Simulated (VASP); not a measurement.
These are RPBE GGA, VASP's PBE PAW potentials (set 64) (plane waves; VASP) values and carry that method's errors.

Input for VASP

### INCAR
```
ISMEAR=0
PREC=Accurate
GGA=RP
IBRION=2   ! conjugate gradients
ENCUT=520
SYSTEM=PbS
LMAXMIX=4
SIGMA=0.05   ! width (eV)
LASPH=T
LWAVE=F
NELM=100
NSW=60
ISIF=3   ! ions, shape and volume
LREAL=F   ! projection in real space or not
LCHARG=F
ALGO=Normal
EDIFF=1E-6   ! SCF stop (eV)
EDIFFG=-0.01   ! ionic stop
```

**KPOINTS**
```
Automatic mesh
0
Gamma
7 7 7
0 0 0
```

**POSCAR**
```
PbS
1
    0.0000000000     2.9700000000     2.9700000000
    2.9700000000     0.0000000000     2.9700000000
    2.9700000000     2.9700000000     0.0000000000
Pb S
1 1
Direct
  0.0000000000   0.0000000000   0.0000000000
  0.5000000000   0.5000000000   0.5000000000
```

POTCAR, in this order: Pb_d S (PBE.64 set). Program: vasp_std.

What VASP printed:

File OUTCAR:
```
 ion  position               nearest neighbor table
   1  0.000  0.000  0.000-   2 2.97   2 2.97   2 2.97   2 2.97   2 2.97   2 2.97
   2  0.500  0.500  0.500-   1 2.97   1 2.97   1 2.97   1 2.97   1 2.97   1 2.97
  LATTYP: Found a face centered cubic cell.
 ALAT       =     5.9400000000
 Subroutine PRICEL returns:
 Original cell was already a primitive cell.
 Subroutine GETGRP returns: Found 48 space group operations
The static configuration has the point symmetry O_h .
The dynamic configuration has the point symmetry O_h .
 Subroutine INISYM returns: Found 48 space group operations
 Subroutine IBZKPT returns following result:
 Found     20 irreducible k-points:

 Following reciprocal coordinates:
            Coordinates               Weight
  0.000000  0.000000  0.000000      1.000000
  0.142857  0.000000  0.000000      8.000000
  0.285714  0.000000  0.000000      8.000000
  0.428571  0.000000  0.000000      8.000000
  0.142857  0.142857  0.000000      6.000000
  0.285714  0.142857  0.000000     24.000000
  0.428571  0.142857  0.000000     24.000000
 -0.428571  0.142857  0.000000     24.000000
 -0.285714  0.142857  0.000000     24.000000
...
```

### OSZICAR
```
       N       E                     dE             d eps       ncg     rms          rms(c)
DAV:   1     0.157371314856E+03    0.15737E+03   -0.98267E+03   560   0.150E+03
DAV:   2     0.556708253176E+01   -0.15180E+03   -0.14837E+03   578   0.357E+02
DAV:   3    -0.818848164543E+01   -0.13756E+02   -0.13412E+02   752   0.109E+02
DAV:   4    -0.853592430679E+01   -0.34744E+00   -0.34722E+00   596   0.203E+01
DAV:   5    -0.855022340814E+01   -0.14299E-01   -0.14299E-01   846   0.410E+00    0.515E+00
DAV:   6    -0.805446977373E+01    0.49575E+00   -0.14768E+00   820   0.946E+00    0.380E+00
DAV:   7    -0.805853395743E+01   -0.40642E-02   -0.17271E-01   602   0.244E+00    0.216E+00
DAV:   8    -0.806683553011E+01   -0.83016E-02   -0.22027E-02   596   0.190E+00    0.266E-01
DAV:   9    -0.806662614978E+01    0.20938E-03   -0.39224E-03   862   0.686E-01    0.958E-02
DAV:  10    -0.806700021520E+01   -0.37407E-03   -0.67963E-04   590   0.172E-01    0.620E-02
DAV:  11    -0.806704920141E+01   -0.48986E-04   -0.21032E-04   674   0.166E-01    0.298E-02
DAV:  12    -0.806705303114E+01   -0.38297E-05   -0.12921E-05   686   0.307E-02    0.309E-03
DAV:  13    -0.806705353541E+01   -0.50427E-06   -0.32523E-07   490   0.676E-03
   1 F= -.80670535E+01 E0= -.80670535E+01  d E =-.806705E+01
       N       E                     dE             d eps       ncg     rms          rms(c)
DAV:   1    -0.947087466505E+01   -0.14038E+01   -0.48390E+01   692   0.139E+02    0.658E+00
DAV:   2    -0.831857398797E+01    0.11523E+01   -0.25225E+00   680   0.275E+01    0.250E+00
DAV:   3    -0.810425612659E+01    0.21432E+00   -0.89441E-01   692   0.164E+01    0.562E-01
DAV:   4    -0.810559979478E+01   -0.13437E-02   -0.21489E-02   560   0.133E+00    0.361E-01
DAV:   5    -0.810576526391E+01   -0.16547E-03   -0.32374E-03   690   0.615E-01    0.140E-01
DAV:   6    -0.810578422526E+01   -0.18961E-04   -0.30214E-04   690   0.254E-01    0.249E-02
DAV:   7    -0.810579124246E+01   -0.70172E-05   -0.43929E-05   596   0.898E-02    0.891E-03
DAV:   8    -0.810579848867E+01   -0.72462E-05   -0.64735E-06   614   0.283E-02    0.331E-03
DAV:   9    -0.810579863785E+01   -0.14918E-06   -0.20342E-06   604   0.139E-02
   2 F= -.81057986E+01 E0= -.81057986E+01  d E =-.387451E-01
       N       E                     dE             d eps       ncg     rms          rms(c)
DAV:   1    -0.817881099847E+01   -0.73013E-01   -0.22059E+00   686   0.262E+01    0.155E+00
DAV:   2    -0.811830855831E+01    0.60502E-01   -0.12588E-01   680   0.634E+00    0.548E-01
DAV:   3    -0.810865293712E+01    0.96556E-02   -0.41576E-02   692   0.356E+00    0.178E-01
DAV:   4    -0.810876520825E+01   -0.11227E-03   -0.88652E-04   568   0.274E-01    0.109E-01
DAV:   5    -0.810882457601E+01   -0.59368E-04   -0.19237E-04   680   0.182E-01    0.381E-02
DAV:   6    -0.810883242707E+01   -0.78511E-05   -0.27478E-05   692   0.696E-02    0.556E-03
DAV:   7    -0.810882962465E+01    0.28024E-05   -0.18827E-06   590   0.166E-02    0.204E-03
DAV:   8    -0.810882861014E+01    0.10145E-05   -0.42182E-07   394   0.771E-03    0.737E-04
DAV:   9    -0.810882874196E+01   -0.13182E-06   -0.77375E-08   292   0.350E-03
   3 F= -.81088287E+01 E0= -.81088287E+01  d E =-.417752E-01
```

OUTCAR:
```
------------------------ aborting loop because EDIFF is reached ----------------------------------------
  FORCE on cell =-STRESS in cart. coord.  units (eV):
  Direction    XX          YY          ZZ          XY          YZ          ZX
  --------------------------------------------------------------------------------------
  Total        0.0046036      0.0046036      0.0046036      0.0000000      0.0000000      0.0000000
  in kB        0.1313833      0.1313833      0.1313833      0.0000000      0.0000000      0.0000000
  external PRESSURE =       0.1313833 kB  Pullay stress =       0.0000000 kB
  volume of cell :       56.14
      direct lattice vectors                 reciprocal lattice vectors
    -0.000000000  3.039112755  3.039112755    -0.164521701  0.164521701  0.164521701
     3.039112755 -0.000000000  3.039112755     0.164521701 -0.164521701  0.164521701
     3.039112755  3.039112755  0.000000000     0.164521701  0.164521701 -0.164521701
  FREE ENERGIE OF THE ION-ELECTRON SYSTEM (eV)
  ---------------------------------------------------
  free  energy   TOTEN  =        -8.1088287420 eV

  energy  without entropy=       -8.1088287420  energy(sigma->0) =       -8.10882874

 reached required accuracy - stopping structural energy minimisation
```
(Selected blocks of OUTCAR.)

CONTCAR:
```
PbS
   1.00000000000000
    -0.0000000000000000    3.0391127550540662    3.0391127550540662
     3.0391127550540662   -0.0000000000000000    3.0391127550540662
     3.0391127550540662    3.0391127550540662    0.0000000000000000
  Pb              S
     1     1
Direct
     0.0000000000000000    0.0000000000000000    0.0000000000000000
     0.5000000000000000    0.5000000000000000    0.5000000000000000
```

OUTCAR:
```
 val. band max:        4.7761872948   @ k =   0.4286   0.0000   0.0000

 cond. band min:       5.9095011979   @ k =   0.4286   0.0000   0.0000


 Fermi energy:         5.0013490776

 k-point     1 :       0.0000    0.0000    0.0000
  band No.  band energies     occupation
      1     -11.7844      2.00000
      2     -11.7844      2.00000
      3     -11.7844      2.00000
      4     -11.7619      2.00000
      5     -11.7619      2.00000
      6      -7.9383      2.00000
      7      -1.1123      2.00000
      8       3.1895      2.00000
      9       3.1895      2.00000
     10       3.1895      2.00000
     11      10.0704      0.00000
     12      10.0704      0.00000
     13      10.0704      0.00000
     14      11.9791      0.00000

 k-point     2 :       0.1429    0.0000    0.0000
  band No.  band energies     occupation
      1     -11.7835      2.00000
      2     -11.7810      2.00000
      3     -11.7810      2.00000
      4     -11.7630      2.00000
      5     -11.7630      2.00000
      6      -7.7864      2.00000
      7      -1.5582      2.00000
      8       3.2366      2.00000
      9       3.2366      2.00000
     10       3.5109      2.00000
     11       8.7700      0.00000
     12       9.2503      0.00000
     13       9.2503      0.00000
     14      11.9135      0.00000

 k-point     3 :       0.2857    0.0000    0.0000
  band No.  band energies     occupation
      1     -11.7824      2.00000
      2     -11.7824      2.00000
      3     -11.7818      2.00000
      4     -11.7565      2.00000
      5     -11.7565      2.00000
      6      -7.3838      2.00000
      7      -2.4950      2.00000
      8       3.3657      2.00000
      9       3.3657      2.00000
     10       4.1452      2.00000
     11       7.0913      0.00000
     12       8.0414      0.00000
     13       8.0414      0.00000
     14      12.2572      0.00000

 k-point     4 :       0.4286    0.0000    0.0000
  band No.  band energies     occupation
...
```

The band edges printed are the extremes on the 7 7 7 mesh, which misses the L point (0.5 0 0), where PbS has its smallest gap. The gap between them is therefore much too wide. Energy and stress use the plane-wave basis of the starting cell. Unless said otherwise, spin-orbit coupling is left out, though it shifts the bands of the heavy elements here.

The compound is PbS in the rock salt structure. This run relaxes it. Symmetry was kept, so distortions that lower it aren't found.
